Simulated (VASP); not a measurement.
All values below come from PBE GGA, VASP's PBE PAW potentials (set 64) (plane waves; VASP 6.6.1).

Input for VASP

### INCAR
```
ALGO = Normal
EDIFF = 1E-6
ENCUT = 400
GGA = PE
ISIF = 2
ISMEAR = 1
ISPIN = 1
LASPH = T
LCHARG = F
LMAXMIX = 4
LORBIT = 10
LREAL = F
LWAVE = F
NELM = 100
PREC = Accurate
SIGMA = 0.1
SYSTEM = MnSb
```

KPOINTS:
```
kpoints
0
gamma
 9 9 9
0 0 0
```

### POSCAR
```
MnSb
1
    0.0000000000     3.1003300000     3.1003300000
    3.1003300000     0.0000000000     3.1003300000
    3.1003300000     3.1003300000     0.0000000000
Sb Mn
1 1
Direct
  0.2500000000   0.2500000000   0.2500000000
  0.0000000000   0.0000000000   0.0000000000
```

POTCAR, in this order: Sb Mn_pv (PBE.64 set). Program: vasp_std.

Unless said otherwise, spin-orbit coupling is left out, though it shifts the bands of the heavy elements here.

Problem. What does the run give for the energy per atom (σ→0), pressure, band gap (on the k-mesh)?

Solution. 
```yaml
energy per atom (σ→0): -5.357 eV/atom
band gap (on the k-mesh): none (metal, semimetal or under 0.01 eV)
pressure: -10.07 GPa
```

OSZICAR:
```
...
DAV:   8    -0.107315616054E+02   -0.34492E-01   -0.66189E-01   910   0.525E+00    0.224E+00
DAV:   9    -0.107134374966E+02    0.18124E-01   -0.28548E-02  1133   0.205E+00    0.119E+00
DAV:  10    -0.107131658040E+02    0.27169E-03   -0.88076E-03   960   0.900E-01    0.526E-01
DAV:  11    -0.107130573004E+02    0.10850E-03   -0.99582E-04  1115   0.369E-01    0.356E-01
DAV:  12    -0.107130678009E+02   -0.10500E-04   -0.17578E-04   915   0.122E-01    0.124E-01
DAV:  13    -0.107130692961E+02   -0.14952E-05   -0.48451E-05  1056   0.676E-02    0.104E-02
DAV:  14    -0.107130695713E+02   -0.27520E-06   -0.12811E-06   803   0.145E-02
   1 F= -.10713070E+02 E0= -.10714977E+02  d E =0.572150E-02
```

The structure was generated: MnSb was put into the zincblende type (F-43m), which need not be its known phase. The cell was not relaxed at this level. The run is one of a series of settings (ISPIN = 1, the spin start removed against the base run), some of them coarse on purpose. The run is not spin-polarised, so no magnetic state was tried.
